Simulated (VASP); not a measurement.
The system is GaF.

```
CELL_PARAMETERS angstrom
0.00000 2.57696 2.57696
2.57696 0.00000 2.57696
2.57696 2.57696 0.00000
ATOMIC_POSITIONS crystal
Ga 0.25000 0.25000 0.25000
F 0.00000 0.00000 0.00000
```

The cell was built by a generator and needn't be a form met in nature.

```yaml
Program: VASP 6.6.1
Task: relaxation of cell and atoms
Functional: revPBE
Dispersion: D3(BJ)
Potentials_or_basis: VASP PAW PBE potentials, release 64 (Ga_d, F)
Cutoff: 600 eV
k_mesh: 9 × 9 × 9
Occupations: fermi-dirac, width 0.05 eV
Spin: no spin polarisation
```

At the start: pressure 14.1 GPa; volume 17.11 Å³/atom.

**Question.** How do energy, volume and symmetry change on relaxing?

**Answer.** Over 15 steps the energy falls by 367.9 meV/atom and the volume is 24.58 Å³/atom (+43.6 %); space group F-43m (No. 216, to 0.05 Å).

The path:
| step | energy change (eV) | largest force (eV/Å) | pressure (GPa) | volume (Å³) |
| --- | --- | --- | --- | --- |
| 1 | 0.0000 | 0.0000 | 14.13 | 34.23 |
| 2 | -0.5309 | 0.0000 | 3.70 | 42.26 |
| 3 | -0.5685 | 0.0000 | 4.31 | 43.92 |
| 4 | -0.7087 | 0.0000 | 5.23 | 47.36 |
| 5 | -0.6328 | 0.0000 | -4.28 | 54.79 |
| 6 | -0.7168 | 0.0000 | -2.70 | 51.09 |
| 7 | -0.7359 | 0.0000 | -0.14 | 49.20 |
| 8 | -0.7353 | 0.0000 | 0.70 | 48.87 |
| 9 | -0.7356 | 0.0000 | 0.47 | 48.93 |
| 10 | -0.7358 | 0.0000 | 0.17 | 49.06 |
| 11 | -0.7357 | 0.0000 | -0.40 | 49.32 |
| 12 | -0.7357 | 0.0000 | -0.31 | 49.30 |
| 13 | -0.7358 | 0.0000 | -0.18 | 49.24 |
| 14 | -0.7359 | 0.0000 | 0.07 | 49.12 |
| 15 | -0.7359 | 0.0000 | -0.04 | 49.15 |

Final structure:
```
Ga F
1.0
     0.00000    2.90745    2.90745
     2.90745    0.00000    2.90745
     2.90745    2.90745    0.00000
Ga F
1 1
Cartesian
  1.4537 1.4537 1.4537
  0.0000 0.0000 0.0000
```

Caveat: the volume moved by over 15 % at a fixed basis, so the end points are rough; the PAW data sets were made with another functional, which shifts forces and pressure a little.

Cost: the revPBE+D3(BJ) cell relaxation behind this (2 atoms in its input) took 3.3 min (wall time) on one MPI rank of AMD EPYC 7R13 (Zen 3). Launch command: `mpirun -np 1 vasp_std > vasp.out`. The host was shared, so the time is rough.
